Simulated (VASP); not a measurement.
# HfTiGa2Pd2 (P-3m1) in VASP: single point with PBEsol

Aim: the single point of HfTiGa2Pd2 with PBEsol.

All numbers are computed with VASP 6.6.1; they aren't measurements. Logs are shortened: lines on timing, memory, paths and dates and some standing lists are left out, and cuts for length are marked.

## 1. The cell of the first run

The structure is trigonal, space group P-3m1 (No. 164). The conventional cell has a = 4.402 Å, b = 4.402 Å, c = 5.598 Å, α = 90.00°, β = 90.00°, γ = 120.00°. Within 3.7 Å of Hf (site symmetry -3m) lie 2 Ti at 2.80 Å and 6 Pd at 2.91 Å and 6 Ga at 2.94 Å. Ti (site symmetry -3m) has 2 Hf at 2.80 Å and 6 Ga at 2.86 Å and 6 Pd at 2.89 Å within 3.7 Å. Within 3.4 Å of Ga (site symmetry 3m) lie 5 Pd at 2.54 to 2.90 Å and 3 Ti at 2.86 Å and 3 Hf at 2.94 Å. Pd (site symmetry 3m) has 5 Ga at 2.54 to 2.90 Å and 3 Ti at 2.89 Å and 3 Hf at 2.91 Å within 3.4 Å.

## 2. Single point, PBEsol

INCAR reads:

```
SYSTEM = HfTiGa2Pd2
PREC     = Accurate       ! precision mode
ENCUT    = 520            ! plane-wave cutoff, eV
EDIFF    = 1E-7           ! SCF threshold, eV
ISMEAR   = -1             ! smearing method
SIGMA    = 0.15           ! smearing width, eV
LREAL    = .FALSE.        ! projectors in reciprocal space
LASPH    = .TRUE.         ! aspherical terms in the spheres
NELM     = 100            ! most SCF steps
ALGO     = Fast           ! electronic algorithm
ISIF     = 2              ! what is computed and relaxed
LWAVE    = .FALSE.        ! write WAVECAR
LCHARG   = .TRUE.         ! write CHGCAR
GGA      = PS             ! functional
LELF     = .TRUE.         ! ELF
LVHAR    = .TRUE.       
NBANDS   = 43             ! bands
```

KPOINTS reads:

```
regular mesh
0
G
  12 12 8
  0 0 0
```

POSCAR reads:

```
HfTiGa2Pd2
1.0
    4.4015604591      0.0000000000      0.0000000000
   -2.2007802295      3.8118631739      0.0000000000
    0.0000000000      0.0000000000      5.5982331659
Hf Ti Ga Pd
1 1 2 2
Direct
    0.0000000000      0.0000000000      0.5000000000
    0.0000000000      0.0000000000      0.0000000000
    0.3333333333      0.6666666667      0.7645584918
    0.6666666667      0.3333333333      0.2354415082
    0.3333333333      0.6666666667      0.2461729281
    0.6666666667      0.3333333333      0.7538270719
```

Potentials or basis: VASP PAW PBE potentials, release 64 (Hf_pv, Ti_sv, Ga_d, Pd).

On the command line:

```console
cat potpaw_PBE.64/Hf_pv/POTCAR potpaw_PBE.64/Ti_sv/POTCAR potpaw_PBE.64/Ga_d/POTCAR potpaw_PBE.64/Pd/POTCAR > POTCAR
mpirun -np 1 vasp_std > vasp.out
```

OUTCAR:

```text
SYSTEM = HfTiGa2Pd2
   PREC = Accurate
   ENCUT = 520
   EDIFF = 1E-7
   ISMEAR = -1
   LREAL = .FALSE.
   LASPH = .TRUE.
   NELM = 100
   ISIF = 2
   GGA = PS

 ion  position               nearest neighbor table
   1  0.000  0.000  0.500-   2 2.80   2 2.80   6 2.91   5 2.91   5 2.91   6 2.91   6 2.91   5 2.91
                             4 2.94   3 2.94   3 2.94   4 2.94   3 2.94   4 2.94
   2  0.000  0.000  0.000-   1 2.80   1 2.80   4 2.86   3 2.86   3 2.86   4 2.86   4 2.86   3 2.86
                             6 2.89   5 2.89   6 2.89   5 2.89   6 2.89   5 2.89
   3  0.333  0.667  0.765-   6 2.54   6 2.54   6 2.54   5 2.70   2 2.86   2 2.86   2 2.86   5 2.90
                             1 2.94   1 2.94   1 2.94
   4  0.667  0.333  0.235-   5 2.54   5 2.54   5 2.54   6 2.70   2 2.86   2 2.86   2 2.86   6 2.90
                             1 2.94   1 2.94   1 2.94
   5  0.333  0.667  0.246-   4 2.54   4 2.54   4 2.54   3 2.70   2 2.89   2 2.89   2 2.89   3 2.90
                             1 2.91   1 2.91   1 2.91
   6  0.667  0.333  0.754-   3 2.54   3 2.54   3 2.54   4 2.70   2 2.89   2 2.89   2 2.89   4 2.90
                             1 2.91   1 2.91   1 2.91

  LATTYP: Found a hexagonal cell.
 ALAT       =     4.4015604591
 C/A-ratio  =     1.2718746494

  Lattice vectors:

 A1 = (   4.4015604591,   0.0000000000,   0.0000000000)
 A2 = (  -2.2007802295,   3.8118631739,   0.0000000000)
 A3 = (   0.0000000000,   0.0000000000,   5.5982331659)

Analysis of symmetry for initial positions (statically):
=====================================================================
 Subroutine PRICEL returns:
 Original cell was already a primitive cell.

 Routine SETGRP: Setting up the symmetry group for a
 hexagonal supercell.

 Subroutine GETGRP returns: Found 12 space group operations
 (whereof 12 operations were pure point group operations)
 out of a pool of 24 trial point group operations.

The static configuration has the point symmetry D_3d.

Analysis of symmetry for dynamics (positions and initial velocities):
=====================================================================
 Subroutine PRICEL returns:
 Original cell was already a primitive cell.

 Routine SETGRP: Setting up the symmetry group for a
 hexagonal supercell.

 Subroutine GETGRP returns: Found 12 space group operations
 (whereof 12 operations were pure point group operations)
 out of a pool of 24 trial point group operations.

The dynamic configuration has the point symmetry D_3d.

 Subroutine INISYM returns: Found 12 space group operations
 (whereof 12 operations are pure point group operations),
 and found     1 'primitive' translations
[... 108 lines left out ...]
   NFREE  =      0    steps in history (QN), initial steepest desc. (CG)
   ISIF   =      2    stress and relaxation
   ISYM   =      2    0-nonsym 1-usesym 2-fastsym
   POTIM  = 0.5000    time-step for ionic-motion
   TEBEG  =    0.0;   TEEND  =   0.0 temperature during run
   PSTRESS=    0.0 pullay stress
   NELECT =      68.0000    total number of electrons
   NUPDOWN=      -1.0000    fix difference up-down
   EMIN   =  10.00;   EMAX   =-10.00  energy-range for DOS
   EFERMI =   0.00;   METHOD = LEGACY
   ISMEAR =    -1;   SIGMA  =   0.15  broadening in eV -4-tet -1-fermi 0-gaus
   EFERMI_NEDOS =   21; number of points for ismear=-14 and -15
   IALGO  =     68    algorithm
   IMIX   =      4    mixing-type and parameters
     AMIX     =   0.40;   BMIX     =  1.00
     AMIX_MAG =   1.60;   BMIX_MAG =  1.00
  volume/ion in A,a.u.               =      15.65       105.64
  Fermi-wavevector in a.u.,A,eV,Ry     =   1.469985  2.777868 29.400218  2.160855
  Thomas-Fermi vector in A             =   2.585296
   LORBIT       =      0    0 simple, 1 ext, 2 COOP (PROOUT), +10 PAW based schemes
   GGA     = PS    functional components
   LHFCALC =     F    Hartree Fock is set to
   AEXX    =    0.0000 exact exchange contribution
   IVDW    =     0    specifies the selected vdW correction
   LEPSILON=     F    determine dielectric tensor
   LRPA    =     F    only Hartree local field effects (RPA)
 non-spin polarized calculation
 RMM-DIIS sequential band-by-band and
  energy-cutoff  :      520.00
  volume of cell :       93.93
 maximum number of plane-waves:      2566
 NGX is ok and might be reduce to    36
   NGX = 17   NGY = 17   NGZ = 21

 number of electron      68.0000006 magnetization

 Free energy of the ion-electron system (eV)
  ---------------------------------------------------
  ext. energy  EPLUGINS =         0.00000000
  ---------------------------------------------------
  free energy    TOTEN  =       -41.85520474 eV

  energy without entropy =      -41.57341131  energy(sigma->0) =      -41.71430803

 E-fermi :   8.5365     XC(G=0): -12.6119

 val. band max:        8.5364663281   @ k =   0.1667   0.0000   0.2500
 cond. band min:       8.5371943483   @ k =   0.3333   0.1667   0.1250
 fundamental gap:      0.0007280202
 Fermi energy:         8.5364823309

 k-point     1 :       0.0000    0.0000    0.0000
  band No.  band energies     occupation
      1     -48.2548      2.00000
      2     -24.7173      2.00000
      3     -24.7173      2.00000
      4     -24.5263      2.00000
      5     -22.2821      2.00000
      6     -22.2821      2.00000
[... 1093 lines left out ...]
     42      12.3161      0.00000
     43      12.9960      0.00000

 [... further k-points ...]

------------------------ aborting loop because EDIFF is reached ----------------------------------------

  FORCE on cell =-STRESS in cart. coord.  units (eV):
  Direction    XX          YY          ZZ          XY          YZ          ZX
  --------------------------------------------------------------------------------------
  -------------------------------------------------------------------------------------
  Total       -0.1280619     -0.1280619     -0.1402029     -0.0000000      0.0000000     -0.0000000
  in kB       -2.1844165     -2.1844165     -2.3915127     -0.0000000      0.0000000     -0.0000000
  external PRESSURE =      -2.2534486 kB  Pullay stress =       0.0000000 kB

 VOLUME and BASIS-vectors are now :
 -----------------------------------------------------------------------------
  energy-cutoff  :      520.00
  volume of cell :       93.93
      direct lattice vectors                 reciprocal lattice vectors
     4.401560459  0.000000000  0.000000000     0.227192154  0.131169451  0.000000000
    -2.200780229  3.811863174  0.000000000     0.000000000  0.262338902  0.000000000
     0.000000000  0.000000000  5.598233166     0.000000000  0.000000000  0.178627787

 POSITION                                       TOTAL-FORCE (eV/Angst)
 -----------------------------------------------------------------------------------
      0.00000      0.00000      2.79912         0.000000      0.000000      0.000000
      0.00000      0.00000      0.00000         0.000000      0.000000      0.000000
     -0.00000      2.54124      4.28018        -0.000000     -0.000000     -0.008824
      2.20078      1.27062      1.31806        -0.000000      0.000000      0.008824
     -0.00000      2.54124      1.37813        -0.000000     -0.000000      0.028779
      2.20078      1.27062      4.22010         0.000000      0.000000     -0.028779
 -----------------------------------------------------------------------------------
    total drift:                                0.000000     -0.000000     -0.000000

  FREE ENERGIE OF THE ION-ELECTRON SYSTEM (eV)
  ---------------------------------------------------
  free  energy   TOTEN  =       -41.8552047401 eV

  energy  without entropy=      -41.5734113122  energy(sigma->0) =      -41.71430803
```

OSZICAR:

```text
N       E                     dE             d eps       ncg     rms          rms(c)
DAV:   1     0.693786372101E+03    0.69379E+03   -0.32059E+04 11992   0.243E+03
DAV:   2     0.520022096837E+02   -0.64178E+03   -0.61783E+03 11506   0.626E+02
DAV:   3    -0.393484161275E+02   -0.91351E+02   -0.87527E+02 13597   0.183E+02
[... 31 lines left out ...]
RMM:  35    -0.418552042362E+02   -0.28900E-06   -0.32499E-06 14033   0.488E-03    0.147E-04
RMM:  36    -0.418552044449E+02   -0.20872E-06   -0.22853E-06 13082   0.426E-03    0.365E-04
RMM:  37    -0.418552045787E+02   -0.13380E-06   -0.16124E-06 12270   0.374E-03    0.322E-04
RMM:  38    -0.418552046759E+02   -0.97227E-07   -0.11735E-06 11447   0.338E-03    0.566E-04
RMM:  39    -0.418552047401E+02   -0.64243E-07   -0.87137E-07 11291   0.315E-03
   1 F= -.41855205E+02 E0= -.41714308E+02  d E =-.281793E+00
```

stdout:

```text
[... 39 lines left out ...]
 num prob  num prob  num prob  num prob  num prob  num prob  num prob  num prob  num prob  num prob  num prob  num prob  num prob  num prob  num prob  num prob  num prob  num prob  num prob  num prob  num prob  num prob  num prob  num prob  num prob  num prob  num prob  num prob  num prob  num prob  num prob  num prob  num prob  num prob  num prob  num prob  num prob  num prob  num prob  num prob  num prob  num prob  num prob  num prob  num prob  num prob  num prob  num prob  num prob  num prob RMM:  31    -0.418552020517E+02   -0.13472E-05   -0.14636E-05 16337   0.994E-03    0.418E-03
 num prob  num prob  num prob  num prob  num prob  num prob  num prob  num prob  num prob  num prob  num prob  num prob  num prob  num prob  num prob  num prob  num prob  num prob  num prob  num prob  num prob  num prob  num prob  num prob  num prob  num prob  num prob  num prob  num prob  num prob WARNING in EDDRMM: call
```

Wall time 41 min (1 thread of Intel Xeon Platinum 8259CL at 2.50GHz (Skylake/Cascade Lake), shared host); peak memory 0.63 GiB.

What came out:

```yaml
Free_energy: -41.8552 eV
Pressure: -0.2 GPa
Largest_force: 0.029 eV/Å
Band_gap_on_the_k_mesh: zero (bands 34 and 35 overlap by 1.36 eV)
```

Forces in eV/Å, atoms in the order of the input:
```
Hf   0.000  0.000  0.000
Ti   0.000  0.000  0.000
Ga   0.000  0.000 -0.009
Ga   0.000  0.000  0.009
Pd   0.000  0.000  0.029
Pd   0.000  0.000 -0.029
```

Caveat: the PAW data sets were made with another functional, which shifts forces and pressure a little; spin-orbit coupling is left out, which moves the levels of the heavy elements.
